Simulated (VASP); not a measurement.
## P (relaxed from the hcp structure, space group P6_3/mmc): computed properties

Method: PBEsol GGA, VASP's PBE PAW potentials (set 64) (plane waves; VASP).

- space group = P6_3/mmc (194)
- cell = a = b = 2.6399 Å, c = 4.6424 Å, α = β = 90.00°, γ = 120.00°
- volume per atom = 14.01 Å³/atom
- band gap (over mesh and band path) = none (metal, semimetal or under 0.01 eV)
- Hill bulk modulus = 98.8 GPa
- Hill shear modulus = 32.8 GPa
- Poisson's ratio = 0.350
- density = 3.67 g/cm³
- optical Γ-point spectrum = 164i (×2), 187 cm⁻¹
- C11 = 172 GPa
- C12 = 98.1 GPa
- C13 = 37.4 GPa
- C33 = 201 GPa
- C44 = 16.6 GPa
- C66 = 37.0 GPa

```cif
data_P2
_chemical_formula_sum 'P2'
_space_group_name_H-M_alt 'P 1'
_space_group_IT_number 1
_cell_length_a 2.63988
_cell_length_b 2.63988
_cell_length_c 4.64237
_cell_angle_alpha 90.000
_cell_angle_beta 90.000
_cell_angle_gamma 120.000
loop_
_space_group_symop_operation_xyz
  'x, y, z'
loop_
_atom_site_label
_atom_site_type_symbol
_atom_site_fract_x
_atom_site_fract_y
_atom_site_fract_z
_atom_site_occupancy
P1 P 0.33333 0.66667 0.25000 1
P2 P 0.66667 0.33333 0.75000 1
```

The elastic constants are for clamped ions (atoms not relaxed under strain). Finite-difference elastic constants of metals are sensitive to mesh and smearing; shear constants can be off by tens of GPa.

The structure was generated: P was put into the hcp type (P6_3/mmc), which need not be its known phase. It was relaxed first. Symmetry was kept in the relaxation, and the imaginary Γ modes show that the result is a saddle point, unstable to distortions that lower the symmetry.
